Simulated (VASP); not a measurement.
Level of theory: optB86b-vdW, VASP's PBE PAW potentials (set 64) (plane waves; VASP 6.6.1).

Input for VASP

File POSCAR:
```
FeO
1
    4.4869452325     2.4904351823     2.4904351823
    2.4904351823     4.4869452325     2.4904351823
    2.4904351823     2.4904351823     4.4869452325
Fe O
2 2
Direct
  0.0000000000   0.0000000000   0.0000000000
  0.5000000000   0.5000000000   0.5000000000
  0.2500000000   0.2500000000   0.2500000000
  0.7500000000   0.7500000000   0.7500000000
```

KPOINTS:
```
k-points along high-symmetry lines
12
Line-mode
Reciprocal
  0.000000   0.000000   0.000000 ! GAMMA
  0.500000   0.500000   0.500000 ! T

  0.500000   0.500000   0.500000 ! T
  0.812500   0.187500   0.500000 ! H_2

  0.500000  -0.187500   0.187500 ! H_0
  0.500000   0.000000  -0.000000 ! L

  0.500000   0.000000  -0.000000 ! L
  0.000000   0.000000   0.000000 ! GAMMA

  0.000000   0.000000   0.000000 ! GAMMA
  0.343750  -0.343750  -0.000000 ! S_0

  0.656250  -0.000000   0.343750 ! S_2
  0.500000   0.000000   0.500000 ! F

  0.500000   0.000000   0.500000 ! F
  0.000000   0.000000   0.000000 ! GAMMA
```

INCAR:
```
# general
SYSTEM  =FeO
PREC    =Accurate
ENCUT   =520   # plane-wave cut-off (eV)
LREAL   =.False.
LASPH   =.True.
ICHARG  =11   # fixed density

# electronic loop
EDIFF   =1E-7
NELM    =100   # most electronic steps
ALGO    =Normal   # blocked Davidson
LMAXMIX =4

# smearing
ISMEAR  =0
SIGMA   =0.05   # width (eV)

# functional
GGA     =MK
LUSE_VDW=.True.
AGGAC   =0.0
PARAM1  =0.1234
PARAM2  =1.0

# spin
ISPIN   =2   # spin-polarised
MAGMOM  =3.3 -3.3 2*0.0

# output
LWAVE   =.False.
LCHARG  =.False.
LORBIT  =11
```

POTCAR, in this order: Fe O (PBE.64 set). Program: vasp_std. Read from the step before: CHGCAR.

Output

OUTCAR:
```
 ion  position               nearest neighbor table
   1  0.000  0.000  0.000-   4 2.13   4 2.13   3 2.13   3 2.13   4 2.13   3 2.13
   2  0.500  0.500  0.500-   3 2.13   3 2.13   4 2.13   4 2.13   3 2.13   4 2.13
   3  0.250  0.250  0.250-   1 2.13   1 2.13   2 2.13   2 2.13   1 2.13   2 2.13
   4  0.750  0.750  0.750-   2 2.13   2 2.13   1 2.13   1 2.13   2 2.13   1 2.13
  LATTYP: Found a trigonal (rhomboedric) cell.
 ALAT       =     5.7041399276
 COS(alpha) =     0.8774925048
 Subroutine PRICEL returns following result:
  LATTYP: Found a trigonal (rhomboedric) cell.
 ALAT       =     3.1823465036
 COS(alpha) =     0.6064063610
 Subroutine GETGRP returns: Found 12 space group operations
The static configuration has the point symmetry D_3d.
The dynamic configuration has the point symmetry D_3d.
The overall configuration has the point symmetry D_3d.
 Subroutine INISYM returns: Found 12 space group operations
   k-points           NKPTS =     84   k-points in BZ     NKDIM =     84   number of bands    NBANDS=     18
   number of dos      NEDOS =    301   number of ions     NIONS =      4
   total plane-waves  NPLWV =  74088
   dimension x,y,z NGX =    42 NGY =   42 NGZ =   42
   dimension x,y,z NGXF=    84 NGYF=   84 NGZF=   84
   ions per type =               2   2
   PREC   = accura    normal or accurate (medium, high low for compatibility)
   ISTART =      0    job   : 0-new  1-cont  2-samecut
   ICHARG =     11    charge: 1-file 2-atom 10-const
   ISPIN  =      2    spin polarized calculation?
   LNONCOLLINEAR =      F non collinear calculations
   LSORBIT =      F    spin-orbit coupling
   INIWAV =      1    electr: 0-lowe 1-rand  2-diag
   ENCUT  =  520.0 eV  38.22 Ry    6.18 a.u.  10.61 10.61 10.61*2*pi/ulx,y,z
   NELM   =    100;   NELMIN=  2; NELMDL= -5     # of ELM steps
   EDIFF  = 0.1E-06   stopping-criterion for ELM
   LREAL  =      F    real-space projection
   NLSPLINE    = F    spline interpolate recip. space projectors
   LMAXMIX     =    4 max onsite mixed and CHGCAR
   VOSKOWN=      0    Vosko Wilk Nusair interpolation
   EDIFFG = 0.1E-05   stopping-criterion for IOM
   NSW    =      0    number of steps for IOM
   NBLOCK =      1;   KBLOCK =      1    inner block; outer block
   IBRION =     -1    ionic relax: 0-MD 1-quasi-New 2-CG
   NFREE  =      0    steps in history (QN), initial steepest desc. (CG)
   ISIF   =      2    stress and relaxation
   ISYM   =      2    0-nonsym 1-usesym 2-fastsym
   TEIN   =    0.0    initial temperature
   TEBEG  =    0.0;   TEEND  =   0.0 temperature during run
   SMASS  =  -3.00    Nose mass-parameter (am)
   PSTRESS=    0.0 pullay stress
   NELECT =      28.0000    total number of electrons
   EFERMI =   0.00;   METHOD = LEGACY
   ISMEAR =     0;   SIGMA  =   0.05  broadening in eV -4-tet -1-fermi 0-gaus
   IALGO  =     38    algorithm
   LDIAG  =      T    sub-space diagonalisation (order eigenvalues)
   IMIX   =      4    mixing-type and parameters
     AMIX     =   0.40;   BMIX     =  1.00
     AMIX_MAG =   1.60;   BMIX_MAG =  1.00
     AMIN     =   0.10
   GGA     = MK    functional components
   VOSKOWN =     0    Vosko Wilk Nusair interpolation
   LHFCALC =     F    Hartree Fock is set to
   LHFONE  =     F    Hartree Fock one center treatment
   AEXX    =    0.0000 exact exchange contribution
   LUSE_VDW   =     T    switch on vdW DFT
   IVDW    =     0    specifies the selected vdW correction
   LEPSILON=     F    determine dielectric tensor
   LRPA    =     F    only Hartree local field effects (RPA)
  energy-cutoff  :      520.00
  volume of cell :       37.74
      direct lattice vectors                 reciprocal lattice vectors
     4.486945233  2.490435182  2.490435182     0.369123003 -0.131751010 -0.131751010
     2.490435182  4.486945233  2.490435182    -0.131751010  0.369123003 -0.131751010
     2.490435182  2.490435182  4.486945233    -0.131751010 -0.131751010  0.369123003
 k-point     1 :   0.0000 0.0000 0.0000  plane waves:     999
 k-point     2 :   0.0455 0.0455 0.0455  plane waves:     999
 k-point     3 :   0.0909 0.0909 0.0909  plane waves:    1005
...
```

File OSZICAR:
```
       N       E                     dE             d eps       ncg     rms          rms(c)
DAV:   1     0.231460709191E+03    0.23146E+03   -0.14041E+04  6088   0.191E+03
DAV:   2     0.893950742786E+01   -0.22252E+03   -0.21539E+03  6144   0.394E+02
DAV:   3    -0.195562124513E+02   -0.28496E+02   -0.26275E+02  8238   0.143E+02
DAV:   4    -0.211618407607E+02   -0.16056E+01   -0.15802E+01  7118   0.349E+01
DAV:   5    -0.212038116716E+02   -0.41971E-01   -0.41895E-01  7606   0.521E+00
DAV:   6    -0.212050950854E+02   -0.12834E-02   -0.12831E-02  7638   0.810E-01
DAV:   7    -0.212051246697E+02   -0.29584E-04   -0.29582E-04  7908   0.105E-01
DAV:   8    -0.212051255417E+02   -0.87203E-06   -0.87156E-06  7276   0.148E-02
DAV:   9    -0.212051255735E+02   -0.31760E-07   -0.31784E-07  4402   0.230E-03
   1 F= -.21205126E+02 E0= -.21201422E+02  d E =-.740733E-02  mag=     0.0000
```

### OUTCAR
```



 magnetization (x)

# of ion       s       p       d       tot
------------------------------------------
    1        0.006  -0.008   3.327   3.325
    2       -0.006   0.008  -3.327  -3.325
    3        0.000   0.000   0.000   0.000
    4        0.000   0.000   0.000   0.000
--------------------------------------------------
tot          0.000   0.000   0.000   0.000
```
(Selected blocks of OUTCAR.)

### OUTCAR
```
 val. band max:        6.3716383551   @ k =   0.2500  -0.2500   0.0000

 cond. band min:       6.3782076004   @ k =   0.6705   0.3295   0.5000



 spin component 1

 k-point     1 :       0.0000    0.0000    0.0000
  band No.  band energies     occupation
      1     -14.2211      1.00000
      2     -13.2605      1.00000
      3      -2.5354      1.00000
      4       1.0934      1.00000
      5       1.0934      1.00000
      6       2.0592      1.00000
      7       2.8864      1.00000
      8       3.3551      1.00000
      9       3.3551      1.00000
     10       3.3911      1.00000
     11       3.3911      1.00000
     12       4.4530      1.00000
     13       4.4530      1.00000
     14       5.8327      1.00000
     15       6.4613      0.00625
     16       6.4613      0.00624
     17       7.7772      0.00000
     18       8.2566      0.00000

 k-point     2 :       0.0455    0.0455    0.0455
  band No.  band energies     occupation
      1     -14.2168      1.00000
      2     -13.2662      1.00000
      3      -2.5195      1.00000
      4       1.0979      1.00000
      5       1.0979      1.00000
      6       1.9879      1.00000
      7       2.9292      1.00000
      8       3.3293      1.00000
      9       3.3293      1.00000
     10       3.3894      1.00000
     11       3.3894      1.00000
     12       4.4819      1.00000
     13       4.4819      1.00000
     14       5.8400      1.00000
     15       6.4604      0.00672
     16       6.4604      0.00671
     17       7.7992      0.00000
     18       8.2508      0.00000

 k-point     3 :       0.0909    0.0909    0.0909
  band No.  band energies     occupation
      1     -14.2040      1.00000
      2     -13.2831      1.00000
      3      -2.4720      1.00000
      4       1.1113      1.00000
      5       1.1113      1.00000
      6       1.8082      1.00000
      7       3.0252      1.00000
      8       3.2558      1.00000
...
```

The density is held fixed in this step, so its total energy and stress have no physical meaning.

The compound is FeO in the rock salt, AFM-II order structure. It was relaxed first, which changed the volume by -7 %.
